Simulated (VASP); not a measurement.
## MnCo3 (space group Pm-3m): computed properties

The numbers are results of PBEsol GGA, VASP's PBE PAW potentials (set 64) (plane waves; VASP), not measurements.

```json
{
 "space_group": "Pm-3m (221)",
 "cell": "a = b = c = 3.4316 Å, α = β = γ = 90.00°",
 "volume_per_atom": "10.10 Å³/atom",
 "band gap (over mesh and band path)": "none (metal, semimetal or under 0.01 eV)",
 "cell_moment": "1.46 μB",
 "density": "9.52 g/cm³"
}
```

```
CELL_PARAMETERS angstrom
      3.43161     0.00000     0.00000
      0.00000     3.43161     0.00000
      0.00000     0.00000     3.43161
ATOMIC_POSITIONS crystal
  Mn 0.00000 0.00000 0.00000
  Co 0.50000 0.50000 0.00000
  Co 0.00000 0.50000 0.50000
  Co 0.50000 0.00000 0.50000
```

The run ended in a ferrimagnetic state with weak Co moments: about 2.12 μB on Mn and -0.23 μB on each Co. The cell, volume and moment hold for this state only. Others, such as a ferromagnetic one with large Co moments, weren't compared here and may lie lower in energy, at a larger volume.

The structure comes from a computed database's MnCo3 entry (Pm-3m); how it stands against other phases isn't given here. It was relaxed first, which changed the volume by -9 %. Symmetry was kept, so distortions that lower it aren't found.
